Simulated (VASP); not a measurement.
All values below come from revTPSS meta-GGA, VASP's PBE PAW potentials (set 64) (plane waves; VASP).

Input for VASP

### POSCAR
```
Sb
1.0
  3.9573420000  -2.1550000000   0.0000000000
  3.9573420000   2.1550000000   0.0000000000
  2.7838200000   0.0000000000   3.5432930000
Sb
2
Direct
  0.2335000000   0.2335000000   0.2335000000
  0.7665000000   0.7665000000   0.7665000000
```

### KPOINTS
```
Automatic mesh
0
Gamma
9 9 9
0 0 0
```

### INCAR
```
SYSTEM = Sb
PREC = Accurate
ENCUT = 520
EDIFF = 1E-6
NELM = 100
ALGO = Normal
LREAL = .FALSE.
LASPH = .TRUE.
ISMEAR = 1
SIGMA = 0.1
METAGGA = RTPSS
LMIXTAU = .TRUE.
LMAXMIX = 4
LWAVE = .FALSE.
LCHARG = .FALSE.
IBRION = 2
ISIF = 3
NSW = 60
EDIFFG = -0.01
```

POTCAR, in this order: Sb (PBE.64 set). Program: vasp_std.

The run wrote:

OSZICAR:
```
       N       E                     dE             d eps       ncg     rms          rms(c)
DAV:   1     0.783918492944E+02    0.78392E+02   -0.37798E+03  1530   0.933E+02
DAV:   2     0.314888622400E+02   -0.46903E+02   -0.45819E+02  1993   0.150E+02
DAV:   3     0.294105633235E+02   -0.20783E+01   -0.20187E+01  2131   0.408E+01
DAV:   4     0.293881299584E+02   -0.22433E-01   -0.22358E-01  2092   0.429E+00
DAV:   5     0.293879759074E+02   -0.15405E-03   -0.15405E-03  2077   0.355E-01    0.336E+00
DAV:   6     0.292145377928E+02   -0.17344E+00   -0.44105E+00  1562   0.281E+01    0.200E+00
DAV:   7     0.291887062471E+02   -0.25832E-01   -0.82261E-02  1982   0.281E+00    0.104E+00
DAV:   8     0.293179569022E+02    0.12925E+00   -0.14752E-01  1534   0.535E+00    0.282E-01
DAV:   9     0.291794065149E+02   -0.13855E+00   -0.10398E-01  1533   0.453E+00    0.374E-02
DAV:  10     0.291785858077E+02   -0.82071E-03   -0.96249E-04  1749   0.333E-01    0.344E-02
DAV:  11     0.291790996965E+02    0.51389E-03   -0.35484E-04  1560   0.268E-01    0.299E-02
DAV:  12     0.291787283183E+02   -0.37138E-03   -0.12536E-03  1532   0.535E-01    0.628E-03
DAV:  13     0.291785421454E+02   -0.18617E-03   -0.29341E-04  1535   0.262E-01    0.895E-03
DAV:  14     0.291785426855E+02    0.54009E-06   -0.47078E-06  1640   0.290E-02
   1 F= 0.29178543E+02 E0= 0.29178688E+02  d E =0.291785E+02
       N       E                     dE             d eps       ncg     rms          rms(c)
DAV:   1     0.291763688617E+02   -0.21733E-02   -0.98514E-02  1689   0.188E+00    0.250E-01
DAV:   2     0.291765977243E+02    0.22886E-03   -0.23193E-03  1691   0.381E-01    0.144E-01
DAV:   3     0.291775530457E+02    0.95532E-03   -0.28282E-03  1590   0.309E-01    0.326E-02
DAV:   4     0.291774808574E+02   -0.72188E-04   -0.29644E-04  1558   0.145E-01    0.204E-02
DAV:   5     0.291774652962E+02   -0.15561E-04   -0.22273E-05  1580   0.542E-02    0.954E-03
DAV:   6     0.291774738101E+02    0.85138E-05   -0.13467E-05  1549   0.476E-02    0.403E-03
DAV:   7     0.291774685266E+02   -0.52835E-05   -0.10142E-05  1532   0.471E-02    0.140E-03
DAV:   8     0.291774673047E+02   -0.12219E-05   -0.11284E-06  1099   0.160E-02    0.539E-04
DAV:   9     0.291774672025E+02   -0.10217E-06   -0.71412E-08   768   0.403E-03
   2 F= 0.29177467E+02 E0= 0.29177582E+02  d E =-.107548E-02
       N       E                     dE             d eps       ncg     rms          rms(c)
DAV:   1     0.291768979482E+02   -0.56936E-03   -0.12510E-02  1686   0.674E-01    0.888E-02
DAV:   2     0.291769138866E+02    0.15938E-04   -0.28856E-04  1707   0.135E-01    0.511E-02
DAV:   3     0.291770200564E+02    0.10617E-03   -0.35584E-04  1590   0.108E-01    0.118E-02
DAV:   4     0.291770100161E+02   -0.10040E-04   -0.36585E-05  1558   0.475E-02    0.734E-03
DAV:   5     0.291770072516E+02   -0.27645E-05   -0.23391E-06  1550   0.157E-02    0.343E-03
DAV:   6     0.291770071259E+02   -0.12566E-06   -0.11513E-06  1035   0.120E-02
   3 F= 0.29177007E+02 E0= 0.29177134E+02  d E =-.153556E-02
       N       E                     dE             d eps       ncg     rms          rms(c)
DAV:   1     0.291766957581E+02   -0.31149E-03   -0.81548E-03  1559   0.531E-01    0.325E-02
DAV:   2     0.291766868176E+02   -0.89406E-05   -0.21718E-04  1609   0.119E-01    0.234E-02
DAV:   3     0.291767113893E+02    0.24572E-04   -0.75497E-05  1614   0.557E-02    0.474E-03
DAV:   4     0.291767089720E+02   -0.24174E-05   -0.37563E-06  1586   0.195E-02    0.497E-03
DAV:   5     0.291767093608E+02    0.38883E-06   -0.14456E-06  1264   0.145E-02
   4 F= 0.29176709E+02 E0= 0.29176838E+02  d E =-.297765E-03
       N       E                     dE             d eps       ncg     rms          rms(c)
DAV:   1     0.291761838155E+02   -0.52516E-03   -0.73497E-02  1564   0.159E+00    0.972E-02
DAV:   2     0.291760948046E+02   -0.89011E-04   -0.19482E-03  1616   0.357E-01    0.708E-02
DAV:   3     0.291763146717E+02    0.21987E-03   -0.68429E-04  1631   0.166E-01    0.150E-02
DAV:   4     0.291763001163E+02   -0.14555E-04   -0.27306E-05  1601   0.502E-02    0.147E-02
DAV:   5     0.291763023980E+02    0.22817E-05   -0.92698E-06  1591   0.339E-02    0.768E-03
DAV:   6     0.291762978701E+02   -0.45279E-05   -0.60111E-06  1532   0.263E-02    0.223E-03
DAV:   7     0.291762976504E+02   -0.21969E-06   -0.12374E-06   815   0.118E-02
   5 F= 0.29176298E+02 E0= 0.29176421E+02  d E =-.709476E-03
       N       E                     dE             d eps       ncg     rms          rms(c)
DAV:   1     0.291762958002E+02   -0.20699E-05   -0.38756E-04  1566   0.116E-01    0.719E-03
DAV:   2     0.291762955557E+02   -0.24455E-06   -0.10461E-05  1610   0.260E-02    0.534E-03
DAV:   3     0.291762966183E+02    0.10627E-05   -0.36238E-06  1571   0.119E-02    0.110E-03
DAV:   4     0.291762964589E+02   -0.15942E-06   -0.13515E-07   766   0.336E-03
   6 F= 0.29176296E+02 E0= 0.29176419E+02  d E =-.710667E-03
       N       E                     dE             d eps       ncg     rms          rms(c)
DAV:   1     0.291762748701E+02   -0.21748E-04   -0.22107E-03  1656   0.276E-01    0.259E-02
DAV:   2     0.291762771837E+02    0.23136E-05   -0.57423E-05  1576   0.611E-02    0.154E-02
DAV:   3     0.291762871403E+02    0.99566E-05   -0.30542E-05  1570   0.377E-02    0.336E-03
DAV:   4     0.291762856611E+02   -0.14792E-05   -0.30011E-06  1554   0.142E-02    0.209E-03
DAV:   5     0.291762857230E+02    0.61855E-07   -0.49580E-07   780   0.685E-03
   7 F= 0.29176286E+02 E0= 0.29176411E+02  d E =-.107360E-04
       N       E                     dE             d eps       ncg     rms          rms(c)
DAV:   1     0.291762811785E+02   -0.44826E-05   -0.33888E-04  1652   0.108E-01    0.101E-02
DAV:   2     0.291762809024E+02   -0.27608E-06   -0.87957E-06  1576   0.241E-02
   8 F= 0.29176281E+02 E0= 0.29176405E+02  d E =-.155565E-04
       N       E                     dE             d eps       ncg     rms          rms(c)
DAV:   1     0.291762647766E+02   -0.16402E-04   -0.15184E-03  1591   0.226E-01    0.176E-02
DAV:   2     0.291762692325E+02    0.44559E-05   -0.41572E-05  1587   0.518E-02    0.105E-02
DAV:   3     0.291762719981E+02    0.27656E-05   -0.21192E-05  1821   0.297E-02    0.202E-03
DAV:   4     0.291762714537E+02   -0.54438E-06   -0.21896E-06  1338   0.137E-02
   9 F= 0.29176271E+02 E0= 0.29176400E+02  d E =-.944870E-05
```

OUTCAR:
```
------------------------ aborting loop because EDIFF is reached ----------------------------------------
  FORCE on cell =-STRESS in cart. coord.  units (eV):
  Direction    XX          YY          ZZ          XY          YZ          ZX
  --------------------------------------------------------------------------------------
  Total        0.0055302      0.0012128      0.0016863      0.0000000     -0.0000000      0.0014299
  in kB        0.1464099      0.0321071      0.0446450      0.0000000     -0.0000000      0.0378565
  external PRESSURE =       0.0743873 kB  Pullay stress =       0.0000000 kB
  volume of cell :       60.52
      direct lattice vectors                 reciprocal lattice vectors
     3.933869618 -2.164109983 -0.013314557     0.126767821 -0.231041862 -0.098532745
     3.933869618  2.164109983 -0.013314557     0.126767821  0.231041862 -0.098532745
     2.755386707  0.000000000  3.544957260     0.000952258  0.000000000  0.281350687
 POSITION                                       TOTAL-FORCE (eV/Angst)
 -----------------------------------------------------------------------------------
      2.49345      0.00000      0.82582        -0.001031     -0.000000     -0.000342
      8.12968      0.00000      2.69251         0.001031      0.000000      0.000342
 -----------------------------------------------------------------------------------
    total drift:                                0.000000     -0.000000      0.000000
  FREE ENERGIE OF THE ION-ELECTRON SYSTEM (eV)
  ---------------------------------------------------
  free  energy   TOTEN  =        29.1762714537 eV

  energy  without entropy=       29.1766560299  energy(sigma->0) =       29.17639965

 reached required accuracy - stopping structural energy minimisation
```
(Selected blocks of OUTCAR.)

File CONTCAR:
```
Sb
   1.00000000000000
     3.9338696183776065   -2.1641099834642819   -0.0133145573906535
     3.9338696183776065    2.1641099834642819   -0.0133145573906535
     2.7553867073081872    0.0000000000000000    3.5449572603453929
  Sb
     2
Direct
     0.2347186065812558    0.2347186065812558    0.2347186065809167
     0.7652813934187440    0.7652813934187440    0.7652813934190832
```

**OUTCAR**
```
 val. band max:        7.1508855395   @ k =   0.3333   0.2222   0.2222

 cond. band min:       7.1829927312   @ k =   0.4444  -0.0000   0.0000


 Fermi energy:         7.1773064086

 k-point     1 :       0.0000    0.0000    0.0000
  band No.  band energies     occupation
      1      -5.5962      2.00000
      2       2.4694      2.00000
      3       5.1821      2.00000
      4       5.3880      2.00000
      5       5.3880      2.00000
      6       9.3663      0.00000
      7       9.9340      0.00000
      8       9.9340      0.00000
      9      12.1686      0.00000

 k-point     2 :       0.1111   -0.0000   -0.0000
  band No.  band energies     occupation
      1      -5.4585      2.00000
      2       1.8454      2.00000
      3       5.2133      2.00000
      4       5.3611      2.00000
      5       5.6499      2.00000
      6       9.2535      0.00000
      7       9.5573      0.00000
      8       9.5910      0.00000
      9      11.6512      0.00000

 k-point     3 :       0.2222   -0.0000    0.0000
  band No.  band energies     occupation
      1      -5.0481      2.00000
      2       0.5534      2.00000
      3       5.2319      2.00000
      4       5.3128      2.00000
      5       6.0699      2.00000
      6       8.6422     -0.00000
      7       8.7750     -0.00000
      8       8.8238     -0.00000
      9      11.7815      0.00000

 k-point     4 :       0.3333    0.0000   -0.0000
  band No.  band energies     occupation
      1      -4.3764      2.00000
      2      -0.8612      2.00000
      3       5.2946      2.00000
      4       5.3144      2.00000
      5       6.3817      2.00000
      6       7.8544     -0.00000
      7       7.9534     -0.00000
      8       8.0969     -0.00000
      9      12.7598      0.00000

 k-point     5 :       0.4444   -0.0000    0.0000
  band No.  band energies     occupation
      1      -3.4953      2.00000
      2      -2.1488      2.00000
      3       5.3083      2.00000
...
```

Unless said otherwise, spin-orbit coupling is left out, though it shifts the bands of the heavy elements here.

The compound is Sb in the a7 structure. This run relaxes it. Antimony is a semimetal: the small gap between the printed band edges comes from sampling only the points of the 9×9×9 mesh, and isn't a real band gap. Symmetry was kept, so distortions that lower it aren't found.
